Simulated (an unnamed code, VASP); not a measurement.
**Cross-check of GaB3P3N between VASP and the unnamed code**

One calculation is typed for both programs; each brings its own data sets. How far apart do they land? The cell is generated by rule, not measured, and may not be a known phase. The cell is taken from a series of runs on this material, whose earlier steps may have relaxed, scaled, displaced or heated it; both programs get it as it stands.

Main program and level: unnamed code; plane waves, with VASP 6.6.1 beside it; LDA.

## 1. The structure

The structure is orthorhombic, space group Pmm2 (No. 25). Conventional cell: a = 3.203 Å, b = 3.203 Å, c = 9.060 Å, α = 90.00°, β = 90.00°, γ = 90.00°. Nearest to B lie 2 N at 1.96 Å and 2 P at 1.96 Å. Nearest to B lie 4 P at 1.96 Å. B has 4 P at 1.96 Å nearest. Nearest to Ga lie 2 P at 1.96 Å and 2 N at 1.96 Å. N has 2 Ga at 1.96 Å and 2 B at 1.96 Å nearest. Nearest to P lie 4 B at 1.96 Å. Farther neighbours and most contacts between anions are not listed.

Coordinates:

```xyz
8
Lattice="2.2650 2.2650 0.0000 -2.2650 2.2650 0.0000 0.0000 0.0000 9.0600" Properties=species:S:1:pos:R:3 pbc="T T T"
B     0.0000    0.0000    0.0000
B     0.0000    2.2650    2.2650
B     0.0000    0.0000    4.5300
Ga    0.0000    2.2650    6.7950
N    -1.1325    1.1325    7.9275
P     1.1325    1.1325    1.1325
P    -1.1325    1.1325    3.3975
P     1.1325    1.1325    5.6625
```

## 2. VASP: single point, LDA, pair 1

A single point takes one fixed geometry, so differences don't come from the geometry; what else differs is listed under the comparison.

Lines of VASP's logs that name or quote its potential files are left out.

File INCAR:

```
SYSTEM = GaB3P3N
PREC = Accurate
ENCUT = 600
EDIFF = 1E-06
NELM = 120
ISMEAR = 0
SIGMA = 0.1
LREAL = .FALSE.
ALGO = Normal
GGA = PW92
NBANDS = 29
LORBIT = 11
LWAVE = .FALSE.
LCHARG = .FALSE.
ISIF = 2
LASPH = .TRUE.
GGA_COMPAT = .FALSE.
EFERMI = MIDGAP
KPAR = 2
```

File POSCAR:

```
GaB3P3N
1.0
    2.2650000000      2.2650000000      0.0000000000
   -2.2650000000      2.2650000000      0.0000000000
    0.0000000000      0.0000000000      9.0600000000
B Ga N P
3 1 1 3
Direct
    0.0000000000      0.0000000000      0.0000000000
    0.5000000000      0.5000000000      0.2500000000
    0.0000000000      0.0000000000      0.5000000000
    0.5000000000      0.5000000000      0.7500000000
    0.0000000000      0.5000000000      0.8750000000
    0.5000000000      0.0000000000      0.1250000000
    0.0000000000      0.5000000000      0.3750000000
    0.5000000000      0.0000000000      0.6250000000
```

File KPOINTS:

```
Automatic mesh
0
Gamma
6 6 2
0 0 0
```

PAW data sets: B, Ga_d, N and P (LDA family, release 64).

The run is started by

```console
> mpirun -np 2 vasp_std
```

Numbers of over 12 decimals in the logs are rounded to 6 here.

The program printed:

```text
[banner, memory and clock lines left out]
running    2 mpi-ranks, on    1 nodes
 distrk:  each k-point on    1 cores,    2 groups
 distr:  one band on    1 cores,    1 groups

 POSCAR found type information on POSCAR B GaN P
 POSCAR found :  4 types and       8 ions
|                                                                             |
|               ----> ADVICE to this user running VASP <----                  |
|                                                                             |
|     You enforced a specific xc type in the INCAR file but a different       |
|     [... a line on the potential file left out ...]
|     I HOPE YOU KNOW WHAT YOU ARE DOING!                                     |
|                                                                             |

 LDA part: xc-table for (Slater(with rela. corr.)+PW92), standard interpolation
 POSCAR, INCAR and KPOINTS ok, starting setup
 FFT: planning ... GRIDC
 FFT: planning ... GRID_SOFT
 FFT: planning ... GRID
 WAVECAR not read
 entering main loop
       N       E                     dE             d eps       ncg     rms          rms(c)
DAV:   1     0.336001239673E+03    0.33600E+03   -0.20840E+04  1952   0.198E+03
DAV:   2    -0.884936452837E+01   -0.34485E+03   -0.32628E+03  2102   0.504E+02
DAV:   3    -0.542772059812E+02   -0.45428E+02   -0.44218E+02  2172   0.130E+02
DAV:   4    -0.563701091805E+02   -0.20929E+01   -0.20786E+01  2539   0.292E+01
DAV:   5    -0.564093002392E+02   -0.39191E-01   -0.39123E-01  2348   0.379E+00    0.142E+01
DAV:   6    -0.536778572842E+02    0.27314E+01   -0.76425E+00  2954   0.278E+01    0.781E+00
DAV:   7    -0.532889631717E+02    0.38889E+00   -0.15632E+00  2330   0.805E+00    0.350E+00
DAV:   8    -0.532150166584E+02    0.73947E-01   -0.39519E-01  2242   0.354E+00    0.155E+00
DAV:   9    -0.532108190870E+02    0.41976E-02   -0.32244E-02  2819   0.133E+00    0.739E-01
DAV:  10    -0.532094915954E+02    0.13275E-02   -0.96461E-03  2235   0.566E-01    0.156E-01
DAV:  11    -0.532094073955E+02    0.84200E-04   -0.10050E-03  2558   0.273E-01    0.575E-02
DAV:  12    -0.532094142572E+02   -0.68617E-05   -0.17123E-04  2328   0.908E-02    0.316E-02
DAV:  13    -0.532094167044E+02   -0.24472E-05   -0.19956E-05  2430   0.257E-02    0.127E-02
DAV:  14    -0.532094159181E+02    0.78632E-06   -0.44420E-06  2095   0.176E-02
   1 F= -.53209416E+02 E0= -.53209411E+02  d E =-.100779E-04
```

OUTCAR, selected parts (step 2):

```text
ion  position               nearest neighbor table
   1  0.000  0.000  0.000-   5 1.96   6 1.96   5 1.96   6 1.96
   2  0.500  0.500  0.250-   6 1.96   7 1.96   6 1.96   7 1.96
   3  0.000  0.000  0.500-   7 1.96   8 1.96   7 1.96   8 1.96
   4  0.500  0.500  0.750-   5 1.96   8 1.96   8 1.96   5 1.96
   5  0.000  0.500  0.875-   1 1.96   4 1.96   1 1.96   4 1.96
   6  0.500  0.000  0.125-   1 1.96   2 1.96   2 1.96   1 1.96
   7  0.000  0.500  0.375-   2 1.96   3 1.96   3 1.96   2 1.96
   8  0.500  0.000  0.625-   3 1.96   4 1.96   4 1.96   3 1.96

  LATTYP: Found a simple tetragonal cell.
 ALAT       =     3.2031937188
 C/A-ratio  =     2.8284271247

 Subroutine GETGRP returns: Found  4 space group operations
 (whereof  4 operations were pure point group operations)

The static configuration has the point symmetry C_2v.

 Found     32 irreducible k-points:

   k-points           NKPTS =     32   k-points in BZ     NKDIM =     32   number of bands    NBANDS=     29

   dimension x,y,z NGX =    28 NGY =   28 NGZ =   72
   dimension x,y,z NGXF=    56 NGYF=   56 NGZF=  144

   ENCUT  =  600.0 eV  44.10 Ry    6.64 a.u.   6.40  6.40 18.10*2*pi/ulx,y,z

   NELECT =      42.0000    total number of electrons

 k-points in reciprocal lattice and weights: Automatic mesh
   0.00000000  0.00000000  0.00000000       0.014
   0.16666667  0.00000000  0.00000000       0.028
   0.00000000  0.16666667  0.00000000       0.028
   0.33333333  0.00000000  0.00000000       0.028
   0.00000000  0.33333333  0.00000000       0.028
   0.50000000  0.00000000  0.00000000       0.014
   0.00000000  0.50000000  0.00000000       0.014
   0.16666667  0.16666667  0.00000000       0.056
   0.33333333  0.16666667  0.00000000       0.056
[...]
-0.33333333  0.50000000  0.50000000       0.028
   0.50000000  0.50000000  0.50000000       0.014

 average (electrostatic) potential at core
       1 -31.4722       2 -30.4684       3 -30.5783       4 -64.2195       5 -61.1757
       6 -82.5768       7 -82.6652       8 -82.3588

 E-fermi :   7.6748

 k-point     1 :       0.0000    0.0000    0.0000
  band No.  band energies     occupation
    ...
     17       4.4859      2.00000
     18       4.6699      2.00000
     19       6.7449      2.00000
     20       6.9030      2.00000
     21       7.4502      1.99851
     22       8.2946      0.00000
     23       8.5524      0.00000
     24       8.6793      0.00000
     25       9.7409      0.00000
     26      10.4713      0.00000
    ...

 k-point     2 :       0.1667    0.0000    0.0000
  band No.  band energies     occupation
    ...
     17       4.5178      2.00000
     18       4.8782      2.00000
     19       5.4169      2.00000
     20       5.8559      2.00000
     21       7.3024      2.00000
     22       8.8794      0.00000
     23       9.4105      0.00000
     24      10.3623      0.00000
     25      10.7409      0.00000
     26      10.8890      0.00000
    ...

 k-point     3 :       0.0000    0.1667    0.0000
  band No.  band energies     occupation
    ...
     17       4.6009      2.00000
     18       4.6679      2.00000
     19       5.5165      2.00000
     20       5.8856      2.00000
     21       6.7303      2.00000
     22       8.8488      0.00000
     23       9.4988      0.00000
     24      10.5224      0.00000
     25      10.7113      0.00000
     26      10.9314      0.00000
    ...

  Total        4.1435615      4.1435615      1.9193941     -6.1232572      0.0000000      0.0000000
  in kB       71.4150535     71.4150535     33.0811139   -105.5354773      0.0000000      0.0000000
  external PRESSURE =      58.6370737 kB  Pullay stress =       0.0000000 kB

  energy-cutoff  :      600.00
  volume of cell :       92.96
      direct lattice vectors                 reciprocal lattice vectors
     2.265000000  2.265000000  0.000000000     0.220750552  0.220750552  0.000000000
    -2.265000000  2.265000000  0.000000000    -0.220750552  0.220750552  0.000000000
     0.000000000  0.000000000  9.060000000     0.000000000  0.000000000  0.110375276

 POSITION                                       TOTAL-FORCE (eV/Angst)
 -----------------------------------------------------------------------------------
      0.00000      0.00000      0.00000        -0.000000     -0.000000     -2.377066
      0.00000      2.26500      2.26500        -0.000000     -0.000000     -0.013081
      0.00000      0.00000      4.53000        -0.000000     -0.000000     -0.342355
      0.00000      2.26500      6.79500         0.000000      0.000000      7.970209
     -1.13250      1.13250      7.92750        -0.000000     -0.000000      2.981416
      1.13250      1.13250      1.13250        -0.000000     -0.000000     -0.738023
     -1.13250      1.13250      3.39750        -0.000000     -0.000000     -0.083680
      1.13250      1.13250      5.66250        -0.000000     -0.000000     -7.397419
 -----------------------------------------------------------------------------------
    total drift:                                0.000000     -0.000000      0.000376

  FREE ENERGIE OF THE ION-ELECTRON SYSTEM (eV)
  ---------------------------------------------------
  free  energy   TOTEN  =       -53.2094159181 eV

  energy  without entropy=      -53.2094058402  energy(sigma->0) =      -53.20941088

 total charge
# of ion       s       p       d       tot
------------------------------------------
    1        0.628   1.015   0.000   1.642
    2        0.661   1.283   0.000   1.944
    3        0.661   1.274   0.000   1.935
    4        0.941   1.303  10.182  12.427
    5        1.213   2.344   0.000   3.557
    6        0.994   1.600   0.000   2.594
    7        0.994   1.590   0.000   2.584
    8        1.021   1.790   0.000   2.811
--------------------------------------------------
tot          7.113  12.199  10.182  29.495

[... 3 further parts left out ...]
```

The run ends at a pressure of 5.86 GPa, with forces up to 8.0 eV/Å.

## 3. The unnamed code: single point, LDA, pair 1

The unnamed code runs on its default PAW (the set named soft_2) files.

The same cell, functional (in two slightly different forms), mesh and smearing now go to the unnamed code, which takes its cutoff from its data sets.

File input.yaml:

```yaml
crystal:
  lattice:
    - [2.265, 2.265, 0.0]
    - [-2.265, 2.265, 0.0]
    - [0.0, 0.0, 9.06]
  atoms:
    - { symbol: B, position: [0.0, 0.0, 0.0] }
    - { symbol: B, position: [0.5, 0.5, 0.25] }
    - { symbol: B, position: [0.0, 0.0, 0.5] }
    - { symbol: Ga, position: [0.5, 0.5, 0.75] }
    - { symbol: "N", position: [0.0, 0.5, 0.875] }
    - { symbol: P, position: [0.5, 0.0, 0.125] }
    - { symbol: P, position: [0.0, 0.5, 0.375] }
    - { symbol: P, position: [0.5, 0.0, 0.625] }
kpoints:
  mp_grid: { grid: [6, 6, 2] }
hamiltonian:
  xc: lda
scf:
  occupations: { method: gaussian, width: 0.1 }
output:
  forces: true
  stress: true
  eigenvalues: true
```

The run is started by

```console
> dft run input.yaml --threads 8 --pin off --max-ram 14336MiB --backend cpu --events-out ev --progress --plain --runs-dir out
```

The program printed:

```text
Engine: dft, x86_64-unknown-linux-gnu
Pseudopotentials: kind: paw
Pseudopotential: B, paw, valence charge 3, recommended cutoff 420 eV (normal), B.paw
Pseudopotential: Ga, paw, valence charge 13, recommended cutoff 420 eV (normal), Ga.paw
Pseudopotential: N, paw, valence charge 5, recommended cutoff 420 eV (normal), N.paw
Pseudopotential: P, paw, valence charge 5, recommended cutoff 420 eV (normal), P.paw
Functional definition: SPW92
  exchange = slater_x
  correlation = pw_c
Crystal: 8 atoms, lattice volume = 92.960 Å³
Basis set: ecut = 420 eV, 1831 PW (Γ)
Bands: 29, of which v1, the nominal top of the filled ones, is band 21 counted from 1 (20 counted from 0)
Symmetry: 4 space group operations
Space group: Pmm2 (ITA 25), of the structure as read, at distance tolerance 4.5e-5 Å
k-points: 32 of 72
Non-local potential: B, projectors of the file, l = 0: 2, l = 1: 2, l = 2: 1
Non-local potential: Ga, projectors of the file, l = 0: 2, l = 1: 2, l = 2: 3, l = 3: 1
Non-local potential: N, projectors of the file, l = 0: 2, l = 1: 2, l = 2: 1
Non-local potential: P, projectors of the file, l = 0: 2, l = 1: 2, l = 2: 2
PAW form: soft (Blöchl's): semilocal exchange-correlation on the pseudo side does not see the compensation charge
PAW frozen core: B, regenerated for the run's functional, and the local potential with it (the file was generated under x = pbe(κ = 0.804, μ = 0.219515), c = pbe(β = 0.066725))
PAW frozen core: Ga, regenerated for the run's functional, and the local potential with it (the file was generated under x = pbe(κ = 0.804, μ = 0.219515), c = pbe(β = 0.066725))
PAW frozen core: N, regenerated for the run's functional, and the local potential with it (the file was generated under x = pbe(κ = 0.804, μ = 0.219515), c = pbe(β = 0.066725))
PAW frozen core: P, regenerated for the run's functional, and the local potential with it (the file was generated under x = pbe(κ = 0.804, μ = 0.219515), c = pbe(β = 0.066725))
PAW one-centre angular grid: B, 110 points (default); XC on 64 Gauss nodes
PAW one-centre angular grid: Ga, 590 points (default); XC on 64 Gauss nodes
PAW one-centre angular grid: N, 110 points (default); XC on 64 Gauss nodes
PAW one-centre angular grid: P, 110 points (default); XC on 64 Gauss nodes
Initial density: superposition of atomic densities (neutral atoms: chi_scale 0, normalization atom), corrected by the library's trained network
Initial wavefunctions: pseudopotential atomic-orbital guess
Functional: x = slater, c = lda
SCF iter   1: F=—  HF=-6708.050449 eV  |F-HF|=—  |Δ(HF+E_count)|=         —  Δρ=8.22e-3  dr2=8.17e-2  ethr=1.77e-3  ⟨swp⟩=7.3  Hψ=5230  notcnv=0
preconditioner: auto → Resta (q_TF=auto, 2.390 Å⁻¹)  ε∞=4.8  [insulator: Δε(μ)=0.471 eV  Ē_g=12.744 eV  σ=0.100 eV  W_gap=1.00  n_scr=18 (ndim 8)  ℏωp=25.0 eV  f_vac=0.000  D(μ)=0.00/eV (n_scr^D=0)  ε∞_Penn≈4.8]
SCF iter   2: F=—  HF=-6708.035573 eV  |F-HF|=—  |Δ(HF+E_count)|=   1.49e-2  Δρ=3.55e-3  dr2=2.01e-2  ethr=1.95e-4  ⟨swp⟩=1.5  Hψ=1349  notcnv=0  defer=5
SCF iter   3: F=—  HF=-6708.031986 eV  |F-HF|=—  |Δ(HF+E_count)|=   3.59e-3  Δρ=1.20e-3  dr2=7.88e-4  ethr=4.78e-5  ⟨swp⟩=2.1  Hψ=1473  notcnv=0  defer=2
automatic band count: iteration 3 solves 28 bands in place of 29: the levels show a gap, and the empty bands left out lie too high to hold charge; the band table lists the bands solved (type scf.n_extra_bands for more)
SCF iter   4: F=—  HF=-6708.031387 eV  |F-HF|=—  |Δ(HF+E_count)|=   5.99e-4  Δρ=4.45e-4  dr2=1.36e-4  ethr=1.88e-6  ⟨swp⟩=2.0  Hψ=1518  notcnv=0  defer=2
SCF iter   5: F=—  HF=-6708.031346 eV  |F-HF|=—  |Δ(HF+E_count)|=   4.09e-5  Δρ=1.16e-4  dr2=1.79e-5  ethr=3.25e-7  ⟨swp⟩=2.2  Hψ=1518  notcnv=0  defer=2
SCF iter   6: F=—  HF=-6708.031342 eV  |F-HF|=—  |Δ(HF+E_count)|=   4.14e-6  Δρ=2.80e-5  dr2=9.06e-7  ethr=4.26e-8  ⟨swp⟩=2.1  Hψ=1016  notcnv=0  defer=8
SCF iter   7: F=-6708.031342 eV  HF=-6708.031342 eV  |F-HF|=7.82e-9  |Δ(HF+E_count)|=   8.92e-9  Δρ=4.60e-6  dr2=1.90e-8  ethr=2.38e-10  ⟨swp⟩=10.8  Hψ=4598  notcnv=0
SCF 1 converged in 7 iterations: F = -6708.031342 eV  dr2 = 1.90e-8
  greatest PAW one-centre occupation: 0.995 electrons in one spin orbital (limit 2), on the Ga atom at site 3 (counted from 0), in its partial waves of l = 2
SCF converged after 7 iterations
Free energy (F): -6708.031342 eV
Harris-Foulkes:  -6708.031342 eV  (|F-HF|=7.82e-9)
Internal energy: -6708.031331 eV  (E = F + TS)
E sigma→0 (E₀):  -6708.031336 eV
Entropy (-TS):   -0.000011 eV (-0.001 meV/atom)
Fermi energy:    9.967999 eV
--- Per-component energies (eV) ---
  E_band       = 33.805252
  E_kinetic    = 612.385360
  E_local      = -3186.472212  (includes V_loc(G=0)·N_el)
  E_nonlocal   = 616.122960
  E_hartree    = 1446.327860
  E_xc         = -413.367965
  E_vxc        = -438.440266  (∫ρ·V_xc dr)
  E_paw        = -3865.753211  (= ΣΔE_a)
  E_vpaw       = -462.451437  (= ΣTr[D̂ρ^β])
  E_aug_tail   = 0.000021  (compensation charges beyond the density's cutoff)
  E_ewald      = -1919.572225
  E_core_change = 2.298081  (= ΣΔE_core)
  E_smearing   = -0.000011  (= −TS)
  E_closure    = 0.000000  (closes the sum)
  Σ components = -6708.031342   (vs F -6708.031342, Δ=0.00e0)
--- Forces (eV/Å), atoms counted from 1 ---
  atom   1  B     -0.00000000    -0.00000000    -2.39392267
  atom   2  B      0.00000000    -0.00000000    -0.01341041
  atom   3  B      0.00000000    -0.00000000    -0.33413701
  atom   4  Ga    -0.00000000     0.00000000     7.99515515
  atom   5  N      0.00000000    -0.00000000     2.94554747
  atom   6  P      0.00000000    -0.00000000    -0.73774565
  atom   7  P      0.00000000    -0.00000000    -0.08141534
  atom   8  P     -0.00000000     0.00000000    -7.38012082
  max |Σ_I F_I| component: 4.93e-5 eV/Å
--- Stress (GPa, compression-positive) ---
        7.223239     -10.628351       0.000000
      -10.628351       7.223239       0.000000
       -0.000000       0.000000       3.396553
  P = ⅓ Tr σ = 5.9477 GPa (59.477 kbar)
--- Band table (eV; the first three rows and the last of 32) ---
  k-point 0: bands = [... 17 lower, 6.9634, 9.0349, 9.1905, 9.7449, 10.5791, 10.8453, 10.9683, 12.0291, ... 3 higher]
  k-point 1: bands = [... 17 lower, 7.8805, 8.0207, 8.4839, 9.1321, 10.4597, 10.9675, 11.5172, 12.1236, ... 3 higher]
  k-point 2: bands = [... 17 lower, 6.9549, 7.8084, 8.1769, 9.0180, 11.1330, 11.7869, 12.8064, 12.9934, ... 3 higher]
  k-point 31: bands = [... 17 lower, 4.7458, 4.7972, 5.0027, 5.0772, 11.6554, 11.8003, 11.8274, 12.3907, ... 3 higher]
```

Elapsed: 1.5 s, on 8 threads of Intel Xeon Platinum 8259CL at 2.50GHz (Skylake/Cascade Lake), shared host; peak memory 0.49 GiB.

The run ends at a pressure of 5.95 GPa, with forces up to 8.0 eV/Å.

## 4. Side by side

Known differences besides the potentials themselves: the cutoff is 420 eV in the unnamed code and 600 eV in VASP; VASP's log shows a relativistic correction to its local exchange, the unnamed code's none. Total energies have different zeros and are not compared.

Both answers:

| quantity | unnamed code | VASP | difference |
| --- | --- | --- | --- |
| pressure (GPa) | 5.95 | 5.86 | +0.08 |
| gap on the k mesh (eV) | 0.446 | 0.449 | -0.003 |

Forces (eV/Å; atoms numbered as in POSCAR):

| atom | unnamed code x, y, z | VASP x, y, z |
| --- | --- | --- |
| B1 | 0.000, 0.000, -2.394 | 0.000, 0.000, -2.377 |
| B2 | 0.000, 0.000, -0.013 | 0.000, 0.000, -0.013 |
| B3 | 0.000, 0.000, -0.334 | 0.000, 0.000, -0.342 |
| Ga4 | 0.000, 0.000, 7.995 | 0.000, 0.000, 7.970 |
| N5 | 0.000, 0.000, 2.946 | 0.000, 0.000, 2.981 |
| P6 | 0.000, 0.000, -0.738 | 0.000, 0.000, -0.738 |
| P7 | 0.000, 0.000, -0.081 | 0.000, 0.000, -0.084 |
| P8 | 0.000, 0.000, -7.380 | 0.000, 0.000, -7.397 |

The forces differ by 10 meV/Å r.m.s., which is 0.4 % of the r.m.s. force of 2.358 eV/Å (both taken over all components). A gap on the mesh is an upper bound, since the band edges may lie between its points.

[end of part 1 of 2]

[Lines on the potential files, build, host, timing and source positions are cut from VASP's logs without a mark.]

[Logs are printed without paths, hosts, clocks, repeated set-up lines and the standing remarks that a program may print on its own settings, such as how far it seeks lower states.]

[Hosts, paths, dates, database ids (printed as entryN), source tags and the programs' standing remarks are cut or masked in the printed files.]

[VASP runs that did not converge can be left out without a line of their own.]
